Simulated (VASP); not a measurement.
Computed with PBE GGA, VASP's PBE PAW potentials (set 64) (plane waves; VASP 6.6.1).

VASP input:

### KPOINTS
```
Regular mesh
0
gamma
 4 4 4
```

File POSCAR:
```
CrCuO2
11.3394120
  0.1326022019   0.0765579379   0.5000000000
 -0.1326022019   0.0765579379   0.5000000000
  0.0000000000  -0.1531158758   0.5000000000
Cu Cr O
1 1 2
Direct
  0.0000000000   0.0000000000   0.0000000000
  0.5000000000   0.5000000000   0.5000000000
  0.1066000000   0.1066000000   0.1066000000
  0.8934000000   0.8934000000   0.8934000000
```

**INCAR**
```
! general
SYSTEM =CrCuO2
PREC   =Accurate
ENCUT  =400   ! plane-wave cut-off (eV)
LREAL  =F
LASPH  =T   ! aspherical one-centre terms

! electronic loop
EDIFF  =1E-6
NELM   =100   ! most electronic steps
ALGO   =Normal   ! blocked Davidson
LMAXMIX=4

! smearing
ISMEAR =0   ! Gaussian
SIGMA  =0.2

! functional
GGA    =PE   ! PBE

! spin
ISPIN  =2
MAGMOM =0.0 3.0 2*0.0

! ions
ISIF   =2

! output
LWAVE  =F
LCHARG =F
LORBIT =11
```

POTCAR, in this order: Cu Cr_pv O (PBE.64 set). Program: vasp_std.

What VASP printed:

File OSZICAR:
```
       N       E                     dE             d eps       ncg     rms          rms(c)
DAV:   1     0.327728789162E+03    0.32773E+03   -0.16699E+04  1244   0.172E+03
DAV:   2    -0.608062647589E+00   -0.32834E+03   -0.31187E+03  1294   0.434E+02
DAV:   3    -0.334641106948E+02   -0.32856E+02   -0.31811E+02  1464   0.146E+02
DAV:   4    -0.345669018001E+02   -0.11028E+01   -0.11011E+01  1377   0.280E+01
DAV:   5    -0.346200594958E+02   -0.53158E-01   -0.53153E-01  1731   0.605E+00    0.228E+01
DAV:   6    -0.302917985328E+02    0.43283E+01   -0.44428E+01  1607   0.107E+02    0.143E+01
DAV:   7    -0.288592596904E+02    0.14325E+01   -0.81155E+00  1599   0.831E+01    0.835E+00
DAV:   8    -0.289297307162E+02   -0.70471E-01   -0.11482E+00  1394   0.732E+00    0.485E+00
DAV:   9    -0.288947216360E+02    0.35009E-01   -0.15105E-01  1898   0.984E+00    0.876E-01
DAV:  10    -0.288939378958E+02    0.78374E-03   -0.38180E-02  1738   0.319E+00    0.259E-01
DAV:  11    -0.288943070519E+02   -0.36916E-03   -0.34586E-03  1871   0.115E+00    0.129E-01
DAV:  12    -0.288943635972E+02   -0.56545E-04   -0.90525E-04  1605   0.550E-01    0.889E-02
DAV:  13    -0.288943964433E+02   -0.32846E-04   -0.30092E-04  1789   0.321E-01    0.454E-02
DAV:  14    -0.288943869395E+02    0.95038E-05   -0.99446E-05  1552   0.182E-01    0.239E-02
DAV:  15    -0.288943877206E+02   -0.78114E-06   -0.99676E-06  1542   0.499E-02
   1 F= -.28894388E+02 E0= -.28894388E+02  d E =-.161824E-06  mag=     3.0001
```

### OUTCAR
```
------------------------ aborting loop because EDIFF is reached ----------------------------------------
  FORCE on cell =-STRESS in cart. coord.  units (eV):
  Direction    XX          YY          ZZ          XY          YZ          ZX
  --------------------------------------------------------------------------------------
  Total       -1.3743613     -1.3743620      0.5592678     -0.0000000      0.0000000      0.0000000
  in kB      -49.5881229    -49.5881501     20.1788588     -0.0000000      0.0000000      0.0000000
  external PRESSURE =     -26.3324714 kB  Pullay stress =       0.0000000 kB
  volume of cell :       44.41
      direct lattice vectors                 reciprocal lattice vectors
     1.503631000  0.868122000  5.669706000     0.332528393  0.191985305  0.058791996
    -1.503631000  0.868122000  5.669706000    -0.332528393  0.191985305  0.058791996
     0.000000000 -1.736244000  5.669706000     0.000000000 -0.383970609  0.058791996
  FREE ENERGIE OF THE ION-ELECTRON SYSTEM (eV)
  ---------------------------------------------------
  free  energy   TOTEN  =       -28.8943877206 eV

  energy  without entropy=      -28.8943875588  energy(sigma->0) =      -28.89438764

 total charge

# of ion       s       p       d       tot
------------------------------------------
    1        0.447   0.340   9.222  10.009
    2        0.282   6.321   4.063  10.666
    3        1.578   3.509   0.000   5.087
    4        1.578   3.509   0.000   5.087
--------------------------------------------------
tot          3.885  13.680  13.285  30.849

 magnetization (x)

# of ion       s       p       d       tot
------------------------------------------
    1        0.018   0.008  -0.003   0.023
    2        0.030   0.026   2.796   2.852
    3       -0.001  -0.007   0.000  -0.008
    4       -0.001  -0.007   0.000  -0.008
--------------------------------------------------
tot          0.046   0.019   2.793   2.858
```
(Selected blocks of OUTCAR.)

At this cut-off the stress carries a Pulay error, which pulls relaxed volumes low.  The moments were started parallel, and other spin orders were not tried in this run.

The structure was generated: CrCuO2 was put into an ordered model structure, which need not be its known phase. The cell was not relaxed at this level. The k-mesh is coarse (spacing up to 0.61 per Å, 2π included), so the numbers may not be converged in it. The run is one of a series of settings (KPOINTS 4×4×4 Γ-centred mesh against the base run), some of them coarse on purpose.
